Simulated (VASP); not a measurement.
# LaSe2 (P1) in VASP: single point with PBEsol

Aim: the single point of LaSe2 with PBEsol.

Program: VASP 6.6.1. These are calculated values, not measurements. Logs are shortened: lines on timing, memory, paths and dates and some standing lists are left out, and cuts for length are marked.

## Step 1: The cell of the first run

The typed cell holds 3 atoms: a = 4.971 Å, b = 4.971 Å, c = 4.971 Å, α = 59.88°, β = 59.88°, γ = 59.88°.

## Step 2: Single point, PBEsol (atom 2 (Se) moved 0.2 Å along x)

INCAR reads:

```
  PREC = Accurate
  ENCUT = 520
  EDIFF = 1E-7
  ISMEAR = 0
  SIGMA = 0.05
  LREAL = F
  LASPH = T
  NELM = 60
  ALGO = Normal
  ISIF = 2
  LWAVE = F
  LCHARG = T
  GGA = PS
  LELF = T
  LVHAR = T
  NBANDS = 18
```

KPOINTS reads:

```
regular mesh
0
Gamma
  8 8 8
```

POSCAR reads:

```
LaSe2
1.0
    2.4810420742      1.4324303094      4.0626597089
   -2.4810420742      1.4324303094      4.0626597089
    0.0000000000     -2.8648606188      4.0626597089
La Se
1 2
Direct
    0.0000000000      0.0000000000      0.0000000000
    0.2900306595      0.2094193703      0.2497250149
    0.7502749851      0.7502749851      0.7502749851
```

Potentials or basis: VASP PAW PBE potentials, release 64 (La, Se).

On the command line:

```bash
cat potpaw_PBE.64/La/POTCAR potpaw_PBE.64/Se/POTCAR > POTCAR
mpirun -np 1 vasp_std > vasp.out
```

OUTCAR:

```text
PREC = Accurate
   ENCUT = 520
   EDIFF = 1E-7
   ISMEAR = 0
   LREAL = F
   LASPH = T
   NELM = 60
   ISIF = 2
   GGA = PS

 ion  position               nearest neighbor table
   1  0.000  0.000  0.000-   2 2.88   3 3.04   3 3.04   3 3.04   3 3.04   2 3.05   2 3.05   2 3.21

   2  0.290  0.209  0.250-   1 2.88   1 3.05   1 3.05   1 3.21
   3  0.750  0.750  0.750-   1 3.04   1 3.04   1 3.04   1 3.04

  LATTYP: Found a trigonal (rhomboedric) cell.
 ALAT       =     4.9711799681
 COS(alpha) =     0.5018280365

  Lattice vectors:

 A1 = (   2.4810420742,   1.4324303094,   4.0626597089)
 A2 = (  -2.4810420742,   1.4324303094,   4.0626597089)
 A3 = (   0.0000000000,  -2.8648606188,   4.0626597089)

Analysis of symmetry for initial positions (statically):
=====================================================================
 Subroutine PRICEL returns:
 Original cell was already a primitive cell.

 Routine SETGRP: Setting up the symmetry group for a
 trigonal (rhombohedral) supercell.

 Subroutine GETGRP returns: Found  1 space group operations
 (whereof  1 operations were pure point group operations)
 out of a pool of 12 trial point group operations.

The static configuration has the point symmetry C_1 .

Analysis of symmetry for dynamics (positions and initial velocities):
=====================================================================
 Subroutine PRICEL returns:
 Original cell was already a primitive cell.

 Routine SETGRP: Setting up the symmetry group for a
 trigonal (rhombohedral) supercell.

 Subroutine GETGRP returns: Found  1 space group operations
 (whereof  1 operations were pure point group operations)
 out of a pool of 12 trial point group operations.

The dynamic configuration has the point symmetry C_1 .

 Subroutine INISYM returns: Found  1 space group operations
 (whereof  1 operations are pure point group operations),
 and found     1 'primitive' translations

----------------------------------------------------------------------------------------

                                     Primitive cell

  volume of cell :      86.6302

  direct lattice vectors                    reciprocal lattice vectors
     2.481042074  1.432430309  4.062659709     0.201528223  0.116352374  0.082048056
    -2.481042074  1.432430309  4.062659709    -0.201528223  0.116352374  0.082048056
     0.000000000 -2.864860619  4.062659709     0.000000000 -0.232704747  0.082048056

  length of vectors
     4.971179968  4.971179968  4.971179968     0.246745584  0.246745584  0.246745584

  position of ions in fractional coordinates (direct lattice)
     0.000000000  0.000000000  0.000000000
     0.290030659  0.209419370  0.249725015
     0.750274985  0.750274985  0.750274985

  ion indices of the primitive-cell ions
   primitive index   ion index
                 1           1
                 2           2
                 3           3

----------------------------------------------------------------------------------------

 KPOINTS: regular mesh

Automatic generation of k-mesh.
 Grid dimensions read from file:
 generate k-points for:    8    8    8

 Generating k-lattice:

  Cartesian coordinates                     Fractional coordinates (reciprocal lattice)
     0.025191028  0.014544047  0.010256007     0.125000000 -0.000000000  0.000000000
    -0.025191028  0.014544047  0.010256007    -0.000000000  0.125000000  0.000000000
     0.000000000 -0.029088093  0.010256007     0.000000000  0.000000000  0.125000000

  Length of vectors
     0.030843198  0.030843198  0.030843198

  Shift w.r.t. Gamma in fractional coordinates (k-lattice)
     0.000000000  0.000000000  0.000000000

 Subroutine IBZKPT returns following result:
 ===========================================

 Found    260 irreducible k-points:

 Following reciprocal coordinates:
            Coordinates               Weight
  0.000000  0.000000  0.000000      1.000000
  0.125000 -0.000000  0.000000      2.000000
 -0.000000  0.125000  0.000000      2.000000
  0.000000  0.000000  0.125000      2.000000
  0.250000 -0.000000  0.000000      2.000000
 -0.000000  0.250000  0.000000      2.000000
[... 16 lines left out ...]
  0.375000  0.125000  0.000000      2.000000
 -0.375000  0.000000 -0.125000      2.000000
 [... further k-points ...]
   k-points           NKPTS =    260   k-points in BZ     NKDIM =    260   number of bands    NBANDS=     18
   number of dos      NEDOS =    301   number of ions     NIONS =      3
   total plane-waves  NPLWV =  64000
   dimension x,y,z NGX =    40 NGY =   40 NGZ =   40
   dimension x,y,z NGXF=    80 NGYF=   80 NGZF=   80
   ions per type =               1   2
   NGX,Y,Z   is equivalent  to a cutoff of  13.38, 13.38, 13.38 a.u.
   NGXF,Y,Z  is equivalent  to a cutoff of  26.75, 26.75, 26.75 a.u.
 SYSTEM =  unknown system
   PREC   = accura    normal or accurate (medium, high low for compatibility)
   ISTART =      0    job   : 0-new  1-cont  2-samecut
   ICHARG =      2    charge: 1-file 2-atom 10-const
   ISPIN  =      1    spin polarized calculation?
   LNONCOLLINEAR =      F non collinear calculations
   LSORBIT =      F    spin-orbit coupling
   LASPH  =      T    aspherical Exc in radial PAW
   ENCUT  =  520.0 eV  38.22 Ry    6.18 a.u.   9.24  9.24  9.24*2*pi/ulx,y,z
   NELM   =     60;   NELMIN=  2; NELMDL= -5     # of ELM steps
   EDIFF  = 0.1E-06   stopping-criterion for ELM
   LREAL  =      F    real-space projection
   EDIFFG = 0.1E-05   stopping-criterion for IOM
   NSW    =      0    number of steps for IOM
   IBRION =     -1    ionic relax: 0-MD 1-quasi-New 2-CG
   NFREE  =      0    steps in history (QN), initial steepest desc. (CG)
   ISIF   =      2    stress and relaxation
   ISYM   =      2    0-nonsym 1-usesym 2-fastsym
   POTIM  = 0.5000    time-step for ionic-motion
   TEBEG  =    0.0;   TEEND  =   0.0 temperature during run
   PSTRESS=    0.0 pullay stress
   NELECT =      23.0000    total number of electrons
   NUPDOWN=      -1.0000    fix difference up-down
   EMIN   =  10.00;   EMAX   =-10.00  energy-range for DOS
   EFERMI =   0.00;   METHOD = LEGACY
   ISMEAR =     0;   SIGMA  =   0.05  broadening in eV -4-tet -1-fermi 0-gaus
   EFERMI_NEDOS =   21; number of points for ismear=-14 and -15
   IALGO  =     38    algorithm
   IMIX   =      4    mixing-type and parameters
     AMIX     =   0.40;   BMIX     =  1.00
     AMIX_MAG =   1.60;   BMIX_MAG =  1.00
  volume/ion in A,a.u.               =      28.88       194.87
  Fermi-wavevector in a.u.,A,eV,Ry     =   1.052190  1.988352 15.063073  1.107105
  Thomas-Fermi vector in A             =   2.187263
   LORBIT       =      0    0 simple, 1 ext, 2 COOP (PROOUT), +10 PAW based schemes
   GGA     = PS    functional components
   LHFCALC =     F    Hartree Fock is set to
   AEXX    =    0.0000 exact exchange contribution
   IVDW    =     0    specifies the selected vdW correction
   LEPSILON=     F    determine dielectric tensor
   LRPA    =     F    only Hartree local field effects (RPA)
 non-spin polarized calculation
 Gauss-broadening in eV      SIGMA  =   0.05
  energy-cutoff  :      520.00
  volume of cell :       86.63
 maximum number of plane-waves:      2346
 NGX is ok and might be reduce to    40
   NGX = 19   NGY = 19   NGZ = 19

 number of electron      23.0000000 magnetization

 Free energy of the ion-electron system (eV)
  ---------------------------------------------------
  ext. energy  EPLUGINS =         0.00000000
  ---------------------------------------------------
  free energy    TOTEN  =       -17.29962584 eV

  energy without entropy =      -17.29476543  energy(sigma->0) =      -17.29719564

 E-fermi :   4.1664     XC(G=0):  -9.3968

 val. band max:        4.1661780013   @ k =  -0.1250   0.3750   0.1250
 cond. band min:       4.1708028743   @ k =   0.1250   0.1250   0.3750
 fundamental gap:      0.0046248729
 Fermi energy:         4.1663630074

 k-point     1 :       0.0000    0.0000    0.0000
  band No.  band energies     occupation
      1     -27.4236      2.00000
      2     -11.2289      2.00000
      3     -11.1705      2.00000
      4     -11.1511      2.00000
      5      -8.2799      2.00000
      6      -6.6383      2.00000
[... 10 lines left out ...]
     17       7.5178      0.00000
     18       7.6732      0.00000

 k-point     2 :       0.1250   -0.0000    0.0000
  band No.  band energies     occupation
      1     -27.4219      2.00000
      2     -11.3223      2.00000
      3     -11.1765      2.00000
      4     -11.1562      2.00000
      5      -8.0997      2.00000
      6      -6.7332      2.00000
[... 10 lines left out ...]
     17       7.5222      0.00000
     18       7.6800      0.00000

 k-point     3 :      -0.0000    0.1250    0.0000
  band No.  band energies     occupation
      1     -27.4221      2.00000
      2     -11.2503      2.00000
      3     -11.2051      2.00000
      4     -11.1751      2.00000
      5      -8.1544      2.00000
      6      -6.7084      2.00000
[... 10 lines left out ...]
     17       7.5252      0.00000
     18       7.6620      0.00000

 k-point     4 :       0.0000    0.0000    0.1250
  band No.  band energies     occupation
      1     -27.4220      2.00000
      2     -11.2756      2.00000
      3     -11.2091      2.00000
      4     -11.1582      2.00000
      5      -8.1264      2.00000
      6      -6.7223      2.00000
[... 10 lines left out ...]
     17       7.5268      0.00000
     18       7.6681      0.00000

 k-point     5 :       0.2500   -0.0000    0.0000
  band No.  band energies     occupation
      1     -27.4177      2.00000
      2     -11.5161      2.00000
      3     -11.1909      2.00000
      4     -11.1689      2.00000
      5      -7.7075      2.00000
      6      -6.9164      2.00000
[... 10 lines left out ...]
     17       7.5228      0.00000
     18       7.5428      0.00000

 k-point     6 :      -0.0000    0.2500    0.0000
  band No.  band energies     occupation
      1     -27.4185      2.00000
      2     -11.3815      2.00000
      3     -11.2358      2.00000
      4     -11.1860      2.00000
      5      -7.9041      2.00000
      6      -6.8197      2.00000
[... 10 lines left out ...]
     17       7.5280      0.00000
     18       7.5480      0.00000

 k-point     7 :       0.0000    0.0000    0.2500
  band No.  band energies     occupation
      1     -27.4181      2.00000
      2     -11.4384      2.00000
      3     -11.2319      2.00000
      4     -11.1701      2.00000
      5      -7.8058      2.00000
      6      -6.8708      2.00000
[... 10 lines left out ...]
     17       7.5253      0.00000
     18       7.5463      0.00000

 k-point     8 :       0.3750    0.0000    0.0000
  band No.  band energies     occupation
      1     -27.4135      2.00000
      2     -11.6794      2.00000
      3     -11.2051      2.00000
      4     -11.1816      2.00000
      5      -7.4699      2.00000
      6      -6.9276      2.00000
[... 10 lines left out ...]
     17       7.4792      0.00000
     18       7.5220      0.00000
[... 229 lines left out ...]
     17       7.5847      0.00000
     18       7.5900      0.00000

 k-point    20 :      -0.1250   -0.2500   -0.0000
  band No.  band energies     occupation
      1     -27.4186      2.00000
      2     -11.3609      2.00000
      3     -11.2553      2.00000
      4     -11.1956      2.00000
      5      -7.8510      2.00000
      6      -6.8595      2.00000
[... 10 lines left out ...]
     17       7.5930      0.00000
     18       7.6070      0.00000

 k-point    21 :       0.1250    0.0000    0.2500
  band No.  band energies     occupation
      1     -27.4185      2.00000
      2     -11.3807      2.00000
      3     -11.2652      2.00000
      4     -11.1802      2.00000
      5      -7.8083      2.00000
      6      -6.8877      2.00000
[... 10 lines left out ...]
     17       7.5813      0.00000
     18       7.6453      0.00000

 k-point    22 :       0.0000   -0.1250   -0.2500
  band No.  band energies     occupation
      1     -27.4183      2.00000
      2     -11.4315      2.00000
      3     -11.2324      2.00000
      4     -11.1751      2.00000
      5      -7.7814      2.00000
      6      -6.8944      2.00000
[... 10 lines left out ...]
     17       7.5675      0.00000
     18       7.5868      0.00000

 k-point    23 :       0.3750    0.1250    0.0000
  band No.  band energies     occupation
      1     -27.4139      2.00000
      2     -11.6424      2.00000
      3     -11.2133      2.00000
      4     -11.2022      2.00000
      5      -7.4142      2.00000
      6      -6.9946      2.00000
[... 10 lines left out ...]
     17       7.5388      0.00000
     18       7.5467      0.00000

 k-point    24 :      -0.3750    0.0000   -0.1250
  band No.  band energies     occupation
      1     -27.4140      2.00000
      2     -11.6225      2.00000
      3     -11.2340      2.00000
      4     -11.1934      2.00000
      5      -7.4132      2.00000
      6      -7.0137      2.00000
[... 10 lines left out ...]
     17       7.5206      0.00000
     18       7.5611      0.00000

 [... further k-points ...]

------------------------ aborting loop because EDIFF is reached ----------------------------------------

  FORCE on cell =-STRESS in cart. coord.  units (eV):
  Direction    XX          YY          ZZ          XY          YZ          ZX
  --------------------------------------------------------------------------------------
  -------------------------------------------------------------------------------------
  Total        0.3800382      0.2849268      0.1113481      0.8943279      0.2205606      0.6552497
  in kB        7.0285957      5.2695629      2.0593205     16.5400959      4.0791456     12.1184789
  external PRESSURE =       4.7858264 kB  Pullay stress =       0.0000000 kB

 VOLUME and BASIS-vectors are now :
 -----------------------------------------------------------------------------
  energy-cutoff  :      520.00
  volume of cell :       86.63
      direct lattice vectors                 reciprocal lattice vectors
     2.481042074  1.432430309  4.062659709     0.201528223  0.116352374  0.082048056
    -2.481042074  1.432430309  4.062659709    -0.201528223  0.116352374  0.082048056
     0.000000000 -2.864860619  4.062659709     0.000000000 -0.232704747  0.082048056

 POSITION                                       TOTAL-FORCE (eV/Angst)
 -----------------------------------------------------------------------------------
      0.00000      0.00000      0.00000         0.379041      0.145493      0.102846
      0.20000     -0.00000      3.04364        -0.729418     -0.163282     -0.115309
      0.00000      0.00000      9.14434         0.350377      0.017789      0.012464
 -----------------------------------------------------------------------------------
    total drift:                               -0.000060      0.000002     -0.000014

  FREE ENERGIE OF THE ION-ELECTRON SYSTEM (eV)
  ---------------------------------------------------
  free  energy   TOTEN  =       -17.2996258437 eV

  energy  without entropy=      -17.2947654295  energy(sigma->0) =      -17.29719564
```

Wall time 17 min (1 thread of Intel Xeon 8259CL, shared host); peak memory 0.62 GiB.

Results:

```yaml
Free_energy: -17.2996 eV
Pressure: 0.5 GPa
Largest_force: 0.756 eV/Å
Band_gap_on_the_k_mesh: zero (an odd number of electrons rules out a gap without spin polarisation)
```

Forces in eV/Å, atoms in the order of the input:
```
La   0.379  0.145  0.103
Se  -0.729 -0.163 -0.115
Se   0.350  0.018  0.012
```

Stress tensor (GPa, compression positive):
```
0.70 1.65 1.21
1.65 0.53 0.41
1.21 0.41 0.21
```

Levels at points of the mesh, in eV from the Fermi level:
| k point | band 9 | band 10 | band 11 | band 12 | band 13 | band 14 | band 15 | band 16 |
| --- | --- | --- | --- | --- | --- | --- | --- | --- |
| (0.00, 0.00, 0.00) | -3.10 | -0.05 | 0.09 | 0.17 | 2.57 | 2.60 | 3.35 | 3.35 |
| (0.50, 0.00, 0.00) | -1.80 | -1.40 | -1.33 | -1.04 | 2.99 | 3.09 | 3.22 | 3.26 |
| (0.00, 0.50, 0.00) | -1.65 | -1.43 | -0.84 | -0.67 | 3.06 | 3.20 | 3.24 | 3.24 |
| (0.00, 0.00, 0.50) | -1.59 | -1.55 | -1.14 | -0.76 | 3.01 | 3.10 | 3.24 | 3.25 |
| (0.50, 0.50, 0.00) | -2.14 | -0.52 | -0.35 | 0.55 | 2.75 | 3.03 | 3.23 | 3.24 |
| (0.50, 0.00, 0.50) | -2.10 | -0.59 | -0.24 | 0.56 | 2.73 | 3.03 | 3.23 | 3.23 |
| (0.00, 0.50, 0.50) | -2.10 | -0.58 | -0.25 | 0.56 | 2.73 | 3.03 | 3.22 | 3.24 |
| (0.50, 0.50, 0.50) | -1.59 | -1.55 | -1.14 | -0.77 | 3.01 | 3.10 | 3.24 | 3.25 |

Caveat: the cell differs from its parent crystal (atom 2 (Se) moved 0.2 Å along x); the PAW data sets were made with another functional, which shifts forces and pressure a little; spin-orbit coupling is left out, which moves the levels of the heavy elements.
